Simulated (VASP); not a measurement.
Output of a VASP run:

### OSZICAR
```
       N       E                     dE             d eps       ncg     rms          rms(c)
DAV:   1     0.293475137255E+03    0.29348E+03   -0.20252E+04  2942   0.335E+03
DAV:   2     0.101464677380E+02   -0.28333E+03   -0.27537E+03  3016   0.564E+02
DAV:   3    -0.267102279231E+02   -0.36857E+02   -0.36372E+02  3186   0.163E+02
DAV:   4    -0.282759364077E+02   -0.15657E+01   -0.15606E+01  3894   0.354E+01
DAV:   5    -0.283021699248E+02   -0.26234E-01   -0.26217E-01  3174   0.416E+00    0.110E+01
DAV:   6    -0.241183230500E+02    0.41838E+01   -0.15268E+01  5000   0.593E+01    0.306E+00
DAV:   7    -0.242557052825E+02   -0.13738E+00   -0.19008E+00  2970   0.122E+01    0.272E+00
DAV:   8    -0.242553631101E+02    0.34217E-03   -0.29913E-01  4228   0.920E+00    0.879E-01
DAV:   9    -0.242310495957E+02    0.24314E-01   -0.12232E-01  5046   0.615E+00    0.325E-01
DAV:  10    -0.242320742184E+02   -0.10246E-02   -0.69903E-03  3210   0.934E-01    0.130E-01
DAV:  11    -0.242320310321E+02    0.43186E-04   -0.14194E-03  4294   0.755E-01    0.208E-02
DAV:  12    -0.242320454097E+02   -0.14378E-04   -0.15818E-04  3058   0.115E-01    0.132E-02
DAV:  13    -0.242320452211E+02    0.18866E-06   -0.15470E-05  4572   0.732E-02    0.243E-03
DAV:  14    -0.242320456559E+02   -0.43486E-06   -0.55260E-06  3648   0.187E-02    0.177E-03
DAV:  15    -0.242320455888E+02    0.67161E-07   -0.30812E-07  3044   0.731E-03
   1 F= -.24232046E+02 E0= -.24232046E+02  d E =-.965387E-18
```

OUTCAR:
```
------------------------ aborting loop because EDIFF is reached ----------------------------------------
  FORCE on cell =-STRESS in cart. coord.  units (eV):
  Direction    XX          YY          ZZ          XY          YZ          ZX
  --------------------------------------------------------------------------------------
  Total        1.1308434      4.8567435      0.7421480      0.0000000      0.0000000      0.0000000
  in kB       40.1354656    172.3736941     26.3400332      0.0000000      0.0000000      0.0000000
  external PRESSURE =      79.6163977 kB  Pullay stress =       0.0000000 kB
  volume of cell :       45.14
      direct lattice vectors                 reciprocal lattice vectors
     1.609576480 -2.676353474  0.000000000     0.310640722 -0.186821362  0.000000000
     1.609576480  2.676353474  0.000000000     0.310640722  0.186821362  0.000000000
     0.000000000  0.000000000  5.239618621     0.000000000  0.000000000  0.190853585
  FREE ENERGIE OF THE ION-ELECTRON SYSTEM (eV)
  ---------------------------------------------------
  free  energy   TOTEN  =       -24.2320455888 eV

  energy  without entropy=      -24.2320455888  energy(sigma->0) =      -24.23204559
```
(Selected blocks of OUTCAR.)

**POSCAR**
```
GaN
1
    1.6095764798    -2.6763534745     0.0000000000
    1.6095764798     2.6763534745     0.0000000000
    0.0000000000     0.0000000000     5.2396186207
Ga N
2 2
Direct
  0.6666670000   0.3333330000   0.5000411912
  0.3333330000   0.6666670000   0.0000411912
  0.6666670000   0.3333330000   0.8769588088
  0.3333330000   0.6666670000   0.3769588088
```

### Question
Write an INCAR and KPOINTS that could have produced this output.

### Answer
One answer among several that fit: the input of the run itself, PBE GGA, plane waves, VASP's PBE PAW potentials (set 64).

KPOINTS:
```
Automatic mesh
0
Gamma
8 8 4
0 0 0
```

**INCAR**
```
SYSTEM = GaN
PREC = Accurate
ENCUT = 600
EDIFF = 1E-7
NELM = 100
ALGO = Normal
LREAL = .FALSE.
LASPH = .TRUE.
ISMEAR = 0
SIGMA = 0.05
GGA = PE
LMAXMIX = 4
LWAVE = .FALSE.
LCHARG = .FALSE.
ISIF = 2
```

POTCAR, in this order: Ga_d N (PBE.64 set). Program: vasp_std.

The compound is GaN in the wurtzite structure. This cell was strained or had an atom moved on purpose.
